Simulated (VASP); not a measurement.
All values below come from PBE GGA, VASP's PBE PAW potentials (set 64) (plane waves; VASP).

Input for VASP

### INCAR
```
SYSTEM = AlB2
PREC = Accurate; ENCUT = 620; LREAL = F
LASPH = T
EDIFF = 1E-6; NELM = 100; ALGO = Normal
ISMEAR = 1; SIGMA = 0.1
GGA = PE
IBRION = 2; NSW = 40; ISIF = 3
EDIFFG = -0.02; PSTRESS = 300
LWAVE = F; LCHARG = F
```

KPOINTS:
```
Automatic mesh
0
Gamma
12 12 10
0 0 0
```

### POSCAR
```
AlB2
1.0
  1.4658976546  -2.5390086673   0.0000000000
  1.4658976546   2.5390086673   0.0000000000
  0.0000000000   0.0000000000   3.1544149304
Al B
1 2
Cartesian
  0.0000000000   0.0000000000   0.0000000000
  1.4658976546   0.8463379151   1.5772074652
  1.4658976546  -0.8463379151   1.5772074652
```

POTCAR, in this order: Al B (PBE.64 set). Program: vasp_std.

Energy and stress use the plane-wave basis of the starting cell.

Predict the energy per atom (σ→0), volume per atom, band gap (on the k-mesh).

energy per atom (σ→0): -5.673 eV/atom
band gap (on the k-mesh): none (metal, semimetal or under 0.01 eV)
volume per atom: 7.54 Å^3/atom

OSZICAR:
```
...
DAV:   5    -0.170185227028E+02    0.24323E-06   -0.98921E-07  1616   0.730E-03
   5 F= -.12785805E+02 E0= -.12785821E+02  d E =-.103840E-02
       N       E                     dE             d eps       ncg     rms          rms(c)
DAV:   1    -0.170197676840E+02   -0.12447E-02   -0.79379E-04  2512   0.251E-01    0.194E-02
DAV:   2    -0.170197513816E+02    0.16302E-04   -0.37223E-05  2288   0.450E-02    0.100E-02
DAV:   3    -0.170197482325E+02    0.31491E-05   -0.15426E-05  2248   0.254E-02    0.279E-03
DAV:   4    -0.170197482549E+02   -0.22361E-07   -0.36947E-07  1096   0.569E-03
   6 F= -.12785835E+02 E0= -.12785872E+02  d E =-.106883E-02
```

The compound is AlB2 in the AlB2 type structure. This run relaxes it under an external pressure of 30 GPa. Symmetry was kept, so distortions that lower it aren't found. The electron count is odd and the run is not spin-polarised, which forces a metal.
